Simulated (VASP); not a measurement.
InP in VASP 6.6.1, single-point calculation

INCAR

```
ISIF = 2
LREAL = .FALSE.
NBANDS = 16
LWAVE = .FALSE.
LCHARG = .FALSE.
NSW = 0
IBRION = -1
GGA = PE
PREC = Accurate
SIGMA = 0.02
NELM = 76
LASPH = .TRUE.
EDIFF = 1E-7
ISMEAR = -1
ENCUT = 520
```

KPOINTS

```
KPOINTS created by Atomic Simulation Environment
0
Gamma
8 8 8
0 0 0
```

POSCAR

```
In P
 1.0000000000000000
     3.1088610000000001    0.0000000000000000    3.1088610000000001
     0.0000000000000000    3.1088610000000001    3.1088610000000001
     3.1088610000000001    3.1088610000000001    0.0000000000000000
 In  P
   1   1
Cartesian
  0.0000000000000000  0.0000000000000000  0.0000000000000000
  1.5544305000000000  1.5544305000000000  1.5544305000000000
```

The recommended PBE PAW datasets give the neutral cell 18 valence electrons.

Command

```
mpirun -np 1 vasp_std
```

Q: Predict the outcome of this run.

A: VASP stopped before the first electronic step.

Standard output (part)

```
|     EEEEEEE  RRRRRR   RRRRRR   OOOOOOO  RRRRRR      ###     ###     ###     |
|     E        R     R  R     R  O     O  R     R     ###     ###     ###     |
|     E        R     R  R     R  O     O  R     R     ###     ###     ###     |
|     EEEEE    RRRRRR   RRRRRR   O     O  RRRRRR       #       #       #      |
|     E        R    R   R    R   O     O  R    R      ###     ###     ###     |
|     EEEEEEE  R     R  R     R  OOOOOOO  R     R     ###     ###     ###     |
|     ERROR: the triple product of the basis vectors is negative exchange     |
|     two basis vectors                                                       |
|       ---->  I REFUSE TO CONTINUE WITH THIS SICK JOB ... BYE!!! <----       |
```

The fault: left-handed cell vectors.

The VASP run behind this (2 atoms in its input) lasted 0.9 s of wall time on one MPI rank of Intel Xeon Platinum 8488C. The host was shared with other jobs, which can slow a run.
